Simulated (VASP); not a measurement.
Data:

```
LiH
1.0
    0.00000     2.02633     2.06324
    2.08951     0.00000     2.06324
    2.08951     2.02633     0.00000
Li H
1 1
Direct
  0.00000   0.00000   0.00000
  0.48511   0.51489   0.51489
```

The numbers are results of PBE GGA, VASP's PBE PAW potentials (set 64) (plane waves; VASP 6.6.1), not measurements. Settings: 520 eV cut-off, 10×10×10 Γ-centred mesh, Gaussian smearing of 0.050 eV, potentials Li_sv H.

### Question
Give the stress tensor in GPa (positive for a compressed cell).

### Answer

```
-3.30   0.00   0.00
 0.00  -1.99   0.00
 0.00   0.00  -2.93
```
The pressure is its mean diagonal, -2.74 GPa.

The compound is LiH in the rock salt structure. The cell was not relaxed at this level, atoms are displaced from their ideal sites.
